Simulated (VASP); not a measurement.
# Mn in VASP: a series of runs

One slab, Mn, is run at these levels: LDA; tasks: single point.

Program: VASP 6.6.1. These are calculated values, not measurements. Logs are shortened: lines on timing, memory, paths and dates and some standing lists are left out, and cuts for length are marked.

**1. The structure**

The cell holds a slab with vacuum, 1 atom: a = 3.048 Å, b = 3.048 Å, c = 14.000 Å, α = 90.00°, β = 90.00°, γ = 120.00°.

The cell was built by a generator and needn't be a form met in nature.

**2. Single point, LDA**

INCAR

```
SYSTEM = Mn
ALGO     = Normal         ! electronic algorithm
EDIFF    = 1E-7           ! SCF threshold, eV
ENCUT    = 520            ! plane-wave cutoff, eV
GGA      = CA             ! functional
ISIF     = 2              ! what is computed and relaxed
ISMEAR   = -1             ! smearing method
LASPH    = .True.         ! aspherical terms in the spheres
LCHARG   = .False.        ! write CHGCAR
LREAL    = .False.        ! projectors in reciprocal space
LWAVE    = .False.        ! write WAVECAR
NBANDS   = 12             ! bands
NELM     = 80             ! most SCF steps
PREC     = Accurate       ! precision mode
SIGMA    = 0.1            ! smearing width, eV
```

KPOINTS

```
k-points
0
Gamma
  9 9 1
  0 0 0
```

POSCAR

```
Mn
1.0
    3.0480000000      0.0000000000      0.0000000000
   -1.5240000000      2.6396450000      0.0000000000
    0.0000000000      0.0000000000     14.0000000000
Mn
1
Direct
    0.0000000000      0.0000000000      0.5000000000
```

Potentials or basis: VASP PAW LDA potentials, release 64 (Mn_pv).

Started as:

```
cat potpaw_LDA.64/Mn_pv/POTCAR > POTCAR
mpirun -np 1 vasp_std > vasp.out
```

OUTCAR:

```text
SYSTEM = Mn
   EDIFF = 1E-7
   ENCUT = 520
   GGA = CA
   ISIF = 2
   ISMEAR = -1
   LASPH = .True.
   LREAL = .False.
   NELM = 80
   PREC = Accurate

 ion  position               nearest neighbor table
   1  0.000  0.000  0.500-

  LATTYP: Found a hexagonal cell.
 ALAT       =     3.0480000000
 C/A-ratio  =     4.5931758530

  Lattice vectors:

 A1 = (   3.0480000000,   0.0000000000,   0.0000000000)
 A2 = (  -1.5240000000,   2.6396450000,   0.0000000000)
 A3 = (   0.0000000000,   0.0000000000,  14.0000000000)

Analysis of symmetry for initial positions (statically):
=====================================================================
 Subroutine PRICEL returns:
 Original cell was already a primitive cell.

 Routine SETGRP: Setting up the symmetry group for a
 hexagonal supercell.

 Subroutine GETGRP returns: Found 24 space group operations
 (whereof 24 operations were pure point group operations)
 out of a pool of 24 trial point group operations.

The static configuration has the point symmetry D_6h.

Analysis of symmetry for dynamics (positions and initial velocities):
=====================================================================
 Subroutine PRICEL returns:
 Original cell was already a primitive cell.

 Routine SETGRP: Setting up the symmetry group for a
 hexagonal supercell.

 Subroutine GETGRP returns: Found 24 space group operations
 (whereof 24 operations were pure point group operations)
 out of a pool of 24 trial point group operations.

The dynamic configuration has the point symmetry D_6h.

 Subroutine INISYM returns: Found 24 space group operations
 (whereof 24 operations are pure point group operations),
 and found     1 'primitive' translations

----------------------------------------------------------------------------------------

                                     Primitive cell

  volume of cell :     112.6389

  direct lattice vectors                    reciprocal lattice vectors
     3.048000000  0.000000000  0.000000000     0.328083990  0.189419411  0.000000000
    -1.524000000  2.639645000  0.000000000     0.000000000  0.378838821  0.000000000
     0.000000000  0.000000000 14.000000000     0.000000000  0.000000000  0.071428571

  length of vectors
     3.048000000  3.047999627 14.000000000     0.378838775  0.378838821  0.071428571

  position of ions in fractional coordinates (direct lattice)
     0.000000000  0.000000000  0.500000000

  ion indices of the primitive-cell ions
   primitive index   ion index
                 1           1

----------------------------------------------------------------------------------------

 KPOINTS: k-points

Automatic generation of k-mesh.
 Grid dimensions read from file:
 generate k-points for:    9    9    1

 Generating k-lattice:

  Cartesian coordinates                     Fractional coordinates (reciprocal lattice)
     0.036453777  0.021046601  0.000000000     0.111111111 -0.000000000  0.000000000
     0.000000000  0.042093202  0.000000000     0.000000000  0.111111111  0.000000000
     0.000000000  0.000000000  0.071428571     0.000000000  0.000000000  1.000000000

  Length of vectors
     0.042093197  0.042093202  0.071428571

  Shift w.r.t. Gamma in fractional coordinates (k-lattice)
     0.000000000  0.000000000  0.000000000

 Subroutine IBZKPT returns following result:
 ===========================================

 Found     12 irreducible k-points:

 Following reciprocal coordinates:
            Coordinates               Weight
  0.000000  0.000000  0.000000      1.000000
  0.111111  0.000000  0.000000      6.000000
  0.222222  0.000000  0.000000      6.000000
  0.333333  0.000000  0.000000      6.000000
  0.444444  0.000000  0.000000      6.000000
  0.111111  0.111111  0.000000      6.000000
  0.222222  0.111111  0.000000     12.000000
  0.333333  0.111111  0.000000     12.000000
  0.444444  0.111111  0.000000      6.000000
  0.222222  0.222222  0.000000      6.000000
  0.333333  0.222222  0.000000     12.000000
  0.333333  0.333333  0.000000      2.000000
   k-points           NKPTS =     12   k-points in BZ     NKDIM =     12   number of bands    NBANDS=     12
   number of dos      NEDOS =    301   number of ions     NIONS =      1
   total plane-waves  NPLWV =  62208
   dimension x,y,z NGX =    24 NGY =   24 NGZ =  108
   dimension x,y,z NGXF=    48 NGYF=   48 NGZF=  216
   ions per type =               1
   NGX,Y,Z   is equivalent  to a cutoff of  13.09, 13.09, 12.82 a.u.
   NGXF,Y,Z  is equivalent  to a cutoff of  26.18, 26.18, 25.65 a.u.
 SYSTEM =  Mn
   PREC   = accura    normal or accurate (medium, high low for compatibility)
   ISTART =      0    job   : 0-new  1-cont  2-samecut
   ICHARG =      2    charge: 1-file 2-atom 10-const
   ISPIN  =      1    spin polarized calculation?
   LNONCOLLINEAR =      F non collinear calculations
   LSORBIT =      F    spin-orbit coupling
   LASPH  =      T    aspherical Exc in radial PAW
   ENCUT  =  520.0 eV  38.22 Ry    6.18 a.u.   5.67  5.67 26.03*2*pi/ulx,y,z
   NELM   =     80;   NELMIN=  2; NELMDL= -5     # of ELM steps
   EDIFF  = 0.1E-06   stopping-criterion for ELM
   LREAL  =      F    real-space projection
   EDIFFG = 0.1E-05   stopping-criterion for IOM
   NSW    =      0    number of steps for IOM
   IBRION =     -1    ionic relax: 0-MD 1-quasi-New 2-CG
   NFREE  =      0    steps in history (QN), initial steepest desc. (CG)
   ISIF   =      2    stress and relaxation
   ISYM   =      2    0-nonsym 1-usesym 2-fastsym
   POTIM  = 0.5000    time-step for ionic-motion
   TEBEG  =    0.0;   TEEND  =   0.0 temperature during run
   PSTRESS=    0.0 pullay stress
   NELECT =      13.0000    total number of electrons
   NUPDOWN=      -1.0000    fix difference up-down
   EMIN   =  10.00;   EMAX   =-10.00  energy-range for DOS
   EFERMI =   0.00;   METHOD = LEGACY
   ISMEAR =    -1;   SIGMA  =   0.10  broadening in eV -4-tet -1-fermi 0-gaus
   EFERMI_NEDOS =   21; number of points for ismear=-14 and -15
   IALGO  =     38    algorithm
   IMIX   =      4    mixing-type and parameters
     AMIX     =   0.40;   BMIX     =  1.00
     AMIX_MAG =   1.60;   BMIX_MAG =  1.00
  volume/ion in A,a.u.               =     112.64       760.13
  Fermi-wavevector in a.u.,A,eV,Ry     =   0.797064  1.506232  8.643928  0.635311
  Thomas-Fermi vector in A             =   1.903708
   LORBIT       =      0    0 simple, 1 ext, 2 COOP (PROOUT), +10 PAW based schemes
   GGA     = CA    functional components
   LHFCALC =     F    Hartree Fock is set to
   AEXX    =    0.0000 exact exchange contribution
   IVDW    =     0    specifies the selected vdW correction
   LEPSILON=     F    determine dielectric tensor
   LRPA    =     F    only Hartree local field effects (RPA)
 non-spin polarized calculation
  energy-cutoff  :      520.00
  volume of cell :      112.64
 maximum number of plane-waves:      3056
 NGX is ok and might be reduce to    24
   NGX = 11   NGY = 11   NGZ = 53

 number of electron      12.9999993 magnetization

 Free energy of the ion-electron system (eV)
  ---------------------------------------------------
  ext. energy  EPLUGINS =         0.00000000
  ---------------------------------------------------
  free energy    TOTEN  =        -5.03470883 eV

  energy without entropy =       -4.76415854  energy(sigma->0) =       -4.89943368

 E-fermi :  -3.4269     XC(G=0):  -3.1256

 val. band max:       -3.4346829041   @ k =   0.3333   0.1111   0.0000
 cond. band min:      -3.3904492402   @ k =   0.2222   0.2222   0.0000
 fundamental gap:      0.0442336639
 Fermi energy:        -3.4268510983

 k-point     1 :       0.0000    0.0000    0.0000
  band No.  band energies     occupation
      1     -50.6707      2.00000
      2     -50.5400      2.00000
      3     -50.5400      2.00000
      4      -6.9527      2.00000
      5      -3.8956      1.98175
      6      -3.6258      1.75927
      7      -3.6257      1.75927
      8      -3.0305      0.03728
      9      -3.0305      0.03728
     10      -2.0996      0.00000
     11       1.1896      0.00000
     12       2.3242      0.00000

 k-point     2 :       0.1111    0.0000    0.0000
  band No.  band energies     occupation
      1     -50.6698      2.00000
      2     -50.5478      2.00000
      3     -50.5419      2.00000
      4      -6.6586      2.00000
      5      -3.8327      1.96604
      6      -3.7045      1.88279
      7      -3.5138      1.40929
      8      -3.3262      0.53516
      9      -3.0529      0.04643
     10      -1.5954      0.00000
     11       1.4416      0.00000
     12       2.6080      0.00000

 k-point     3 :       0.2222    0.0000    0.0000
  band No.  band energies     occupation
      1     -50.6675      2.00000
      2     -50.5674      2.00000
      3     -50.5469      2.00000
      4      -5.8387      2.00000
      5      -3.8508      1.97157
      6      -3.7185      1.89732
      7      -3.6615      1.82536
      8      -3.2156      0.21569
      9      -3.1093      0.08019
     10      -0.5542      0.00000
     11       2.2004      0.00000
     12       3.4440      0.00000
[... 106 lines left out ...]
 k-point    11 :       0.3333    0.2222    0.0000
  band No.  band energies     occupation
      1     -50.6625      2.00000
      2     -50.5963      2.00000
      3     -50.5723      2.00000
      4      -4.2825      1.99962
      5      -3.9765      1.99183
      6      -3.6178      1.74192
      7      -3.5101      1.39390
      8      -3.3151      0.49290
      9      -0.4365      0.00000
     10       2.1022      0.00000
     11       3.3772      0.00000
     12       4.4055      0.00000

 k-point    12 :       0.3333    0.3333    0.0000
  band No.  band energies     occupation
      1     -50.6620      2.00000
      2     -50.5867      2.00000
      3     -50.5867      2.00000
      4      -3.9125      1.98456
      5      -3.9125      1.98456
      6      -3.7744      1.93994
      7      -3.7744      1.93994
      8      -3.3101      0.47458
      9       1.6827      0.00000
     10       1.6827      0.00000
     11       1.9307      0.00000
     12       4.5625      0.00000

------------------------ aborting loop because EDIFF is reached ----------------------------------------

  FORCE on cell =-STRESS in cart. coord.  units (eV):
  Direction    XX          YY          ZZ          XY          YZ          ZX
  --------------------------------------------------------------------------------------
  -------------------------------------------------------------------------------------
  Total       -6.0520297     -6.0520277     -0.0045422      0.0000000      0.0000000     -0.0000000
  in kB      -86.0841332    -86.0841051     -0.0646076      0.0000000      0.0000000     -0.0000000
  external PRESSURE =     -57.4109486 kB  Pullay stress =       0.0000000 kB

 VOLUME and BASIS-vectors are now :
 -----------------------------------------------------------------------------
  energy-cutoff  :      520.00
  volume of cell :      112.64
      direct lattice vectors                 reciprocal lattice vectors
     3.048000000  0.000000000  0.000000000     0.328083990  0.189419411  0.000000000
    -1.524000000  2.639645000  0.000000000     0.000000000  0.378838821  0.000000000
     0.000000000  0.000000000 14.000000000     0.000000000  0.000000000  0.071428571

 POSITION                                       TOTAL-FORCE (eV/Angst)
 -----------------------------------------------------------------------------------
      0.00000      0.00000      7.00000         0.000000      0.000000      0.000000
 -----------------------------------------------------------------------------------
    total drift:                               -0.000000      0.000000      0.000000

  FREE ENERGIE OF THE ION-ELECTRON SYSTEM (eV)
  ---------------------------------------------------
  free  energy   TOTEN  =        -5.0347088290 eV

  energy  without entropy=       -4.7641585388  energy(sigma->0) =       -4.89943368
```

It took 14 s on 1 thread of AMD EPYC 7R13 (Zen 3), shared host; peak memory 0.15 GiB.

Results:

```
Free energy            : -5.0347 eV
Band gap on the k mesh : none (metal or under the smearing width)
```

Levels at points of the mesh, in eV from the Fermi level:
```tsv
k point	band 3	band 4	band 5	band 6	band 7	band 8	band 9	band 10	band 11	band 12
(0.00, 0.00, 0.00)	-47.11	-3.53	-0.47	-0.20	-0.20	0.40	0.40	1.33	4.62	5.75
```

Caveat: the run has no spin polarisation. Spin polarisation is off, so any magnetic state and its effect on volume and gap are missing.

**3. Single point, LDA, collinear spin, typed start**

This run uses another cell than the first one, of 96.87 Å³/atom, 0.860 times its volume.

INCAR

```
SYSTEM = Mn
ALGO = Normal
EDIFF = 1E-6
ENCUT = 520
GGA = CA
ISIF = 2
ISMEAR = -1
ISPIN = 2
LASPH = .True.
LCHARG = .False.
LMAXMIX = 4
LORBIT = 11
LREAL = .False.
LWAVE = .False.
MAGMOM = 3.5
NBANDS = 16
NELM = 150
PREC = Accurate
SIGMA = 0.1
```

KPOINTS is that of step 2.

POSCAR

```
Mn
1.0
    2.8265989200      0.0000000000      0.0000000000
   -1.4132994600      2.4479060700      0.0000000000
    0.0000000000      0.0000000000     14.0000000000
Mn
1
Direct
    0.0000000000      0.0000000000      0.5000000000
```

Potentials or basis: VASP PAW LDA potentials, release 64 (Mn_pv).

Started as:

```
cat potpaw_LDA.64/Mn_pv/POTCAR > POTCAR
mpirun -np 1 vasp_std > vasp.out
```

It took 43 s on 1 thread of AMD EPYC 7R13 (Zen 3), shared host; peak memory 0.18 GiB.

The run converged. Its results:

```
Free energy                                           : -7.2222 eV
Band gap on the k mesh                                : none (metal or under the smearing width)
Net moment                                            : 4.06 μB per cell
Site moments                                          : Mn +3.69 μB
Valence electrons inside the program's atomic spheres : Mn 11.43
```

Levels at points of the mesh, in eV from the Fermi level:
Spin up:
```
           k point  band 4  band 5  band 6  band 7  band 8  band 9  band 10  band 11  band 12  band 13
(0.00, 0.00, 0.00)   -5.57   -2.62   -2.11   -2.11   -1.40   -1.40    -0.31     3.46     4.56     5.03
```
Spin down:
| k point | band 1 | band 2 | band 3 | band 4 | band 5 | band 6 | band 7 | band 8 | band 9 |
| --- | --- | --- | --- | --- | --- | --- | --- | --- | --- |
| (0.00, 0.00, 0.00) | -45.63 | -45.53 | -45.53 | -4.44 | 0.15 | 0.38 | 0.83 | 0.83 | 1.95 |

[end of part 1 of 2]
